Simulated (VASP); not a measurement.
A cell of Rh (fcc) near equilibrium:

```xyz
1
Lattice="0.0000 1.9115 1.9115 1.9115 0.0000 1.9115 1.9115 1.9115 0.0000" Properties=species:S:1:pos:R:3 pbc="T T T"
Rh     0.0000     0.0000     0.0000
```

Calculation: PBE GGA, VASP's PBE PAW potentials (set 64) (plane waves; VASP 6.6.1).

| run | ΔE (meV/atom) | σxx | σyy | σzz | largest shear component, with its sign (GPa) | largest force (eV/Å) |
|---|---|---|---|---|---|---|
| as it is | 0.0 | 1.49 | 1.49 | 1.49 | 0.00 | 0.000 |
| after one change | -0.1 | -0.35 | -1.46 | -1.46 | 0.00 | 0.000 |
Stress is in GPa, positive when the cell is compressed.

Problem. Name the change that produced these shifts.
(A) biaxial strain of -4.0 % in the xz plane
(B) biaxial strain of +0.5 % in the yz plane
(C) isotropic strain of -2.0 %

Solution. B, biaxial strain of +0.5 % in the yz plane

The compound is Rh in the fcc structure.
